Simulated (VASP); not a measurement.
These are vdW-DF2, VASP's PBE PAW potentials (set 64) (plane waves; VASP 6.6.1) values and carry that method's errors.

A VASP calculation is set up with these files.

### INCAR
```
# general
SYSTEM   = TlCl
PREC     = Accurate
ENCUT    = 520   # plane-wave cut-off (eV)
LREAL    = .FALSE.
LASPH    = .TRUE.

# electronic loop
EDIFF    = 1E-7   # SCF stop (eV)
NELM     = 100   # most electronic steps
ALGO     = Normal   # blocked Davidson
LMAXMIX  = 4

# smearing
ISMEAR   = 0   # Gaussian
SIGMA    = 0.05   # width (eV)

# functional
GGA      = ML
LUSE_VDW = .TRUE.
AGGAC    = 0.0
ZAB_VDW  = -1.8867

# ions
ISIF     = 2

# output
LWAVE    = .FALSE.
LCHARG   = .FALSE.
```

POSCAR:
```
TlCl
3.889980
  0.9999998994   0.0000000000   0.0000000000
  0.0000000000   0.9999998994   0.0000000000
  0.0000000000   0.0000000000   0.9999998994
Tl Cl
1 1
Direct
  0.0000000000   0.0000000000   0.0000000000
  0.5000000000   0.5000000000   0.5000000000
```

**KPOINTS**
```
K-points
0
G
7 7 7
0 0 0
```

POTCAR, in this order: Tl_d Cl (PBE.64 set). Program: vasp_std.

The resulting files:

**OSZICAR**
```
       N       E                     dE             d eps       ncg     rms          rms(c)
DAV:   1     0.105175922082E+03    0.10518E+03   -0.10177E+04   576   0.126E+03
DAV:   2     0.207408431353E+01   -0.10310E+03   -0.10014E+03   692   0.255E+02
DAV:   3    -0.218100750401E+01   -0.42551E+01   -0.42472E+01   602   0.476E+01
DAV:   4    -0.221239596723E+01   -0.31388E-01   -0.31386E-01   698   0.493E+00
DAV:   5    -0.221282199056E+01   -0.42602E-03   -0.42602E-03   650   0.560E-01    0.311E+00
DAV:   6    -0.164776151838E+01    0.56506E+00   -0.11915E+00   632   0.674E+00    0.190E+00
DAV:   7    -0.161334205786E+01    0.34419E-01   -0.23225E-01   596   0.286E+00    0.136E+00
DAV:   8    -0.161098782376E+01    0.23542E-02   -0.34593E-02   596   0.152E+00    0.188E-01
DAV:   9    -0.161011179451E+01    0.87603E-03   -0.37689E-03   680   0.372E-01    0.108E-01
DAV:  10    -0.161034187603E+01   -0.23008E-03   -0.85159E-04   602   0.222E-01    0.431E-02
DAV:  11    -0.161034736354E+01   -0.54875E-05   -0.49846E-05   616   0.637E-02    0.137E-02
DAV:  12    -0.161034818388E+01   -0.82034E-06   -0.27799E-06   680   0.138E-02    0.834E-03
DAV:  13    -0.161034884080E+01   -0.65692E-06   -0.16457E-06   572   0.159E-02    0.246E-03
DAV:  14    -0.161034874545E+01    0.95344E-07   -0.28319E-07   616   0.287E-03
   1 F= -.16103487E+01 E0= -.16103487E+01  d E =-.233886E-13
```

OUTCAR:
```
------------------------ aborting loop because EDIFF is reached ----------------------------------------
  FORCE on cell =-STRESS in cart. coord.  units (eV):
  Direction    XX          YY          ZZ          XY          YZ          ZX
  --------------------------------------------------------------------------------------
  Total        0.6472051      0.6472051      0.6472051      0.0000000      0.0000000     -0.0000000
  in kB       17.6161313     17.6161313     17.6161313      0.0000000      0.0000000     -0.0000000
  external PRESSURE =      17.6161313 kB  Pullay stress =       0.0000000 kB
  volume of cell :       58.86
      direct lattice vectors                 reciprocal lattice vectors
     3.889979609  0.000000000  0.000000000     0.257070756  0.000000000  0.000000000
     0.000000000  3.889979609  0.000000000     0.000000000  0.257070756  0.000000000
     0.000000000  0.000000000  3.889979609     0.000000000  0.000000000  0.257070756
  FREE ENERGIE OF THE ION-ELECTRON SYSTEM (eV)
  ---------------------------------------------------
  free  energy   TOTEN  =        -1.6103487455 eV

  energy  without entropy=       -1.6103487455  energy(sigma->0) =       -1.61034875
```
(Selected blocks of OUTCAR.)

The compound is TlCl in the CsCl type structure. This cell is one point of a volume scan, at 0.94 of the reference volume.
